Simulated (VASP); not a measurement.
A cell of GdN (rock salt) near equilibrium:

```xyz
2
Lattice="0.0000 2.4900 2.4900 2.4900 0.0000 2.4900 2.4900 2.4900 0.0000" Properties=species:S:1:pos:R:3 pbc="T T T"
Gd     0.0000     0.0000     0.0000
N      2.4900     2.4900     2.4900
```

The numbers are results of PBE GGA, VASP's PBE PAW potentials (set 64) (plane waves; VASP 6.6.1), not measurements.

The 4f electrons are frozen in the core of the lanthanide potential, so 4f levels, which can set the real gap, and their magnetism are missing.

| run | ΔE (meV/atom) | σxx | σyy | σzz | largest shear component, with its sign (GPa) | largest force (eV/Å) |
|---|---|---|---|---|---|---|
| as it is | 0.0 | 0.04 | 0.04 | 0.04 | 0.00 | 0.000 |
| after one change | 0.7 | 0.97 | -0.22 | -0.22 | 0.00 | 0.067 |
Stress is in GPa, positive when the cell is compressed.

### Question
What was changed between the two runs?
A. atom 1 (Gd) moved by -0.075 Å along z
B. uniaxial strain of +1.0 % along z
C. atom 2 (N) moved by 0.075 Å along x
D. atom 1 (Gd) moved by 0.200 Å along x

### Answer
C, atom 2 (N) moved by 0.075 Å along x

The compound is GdN in the rock salt structure. The cell was not relaxed at this level.
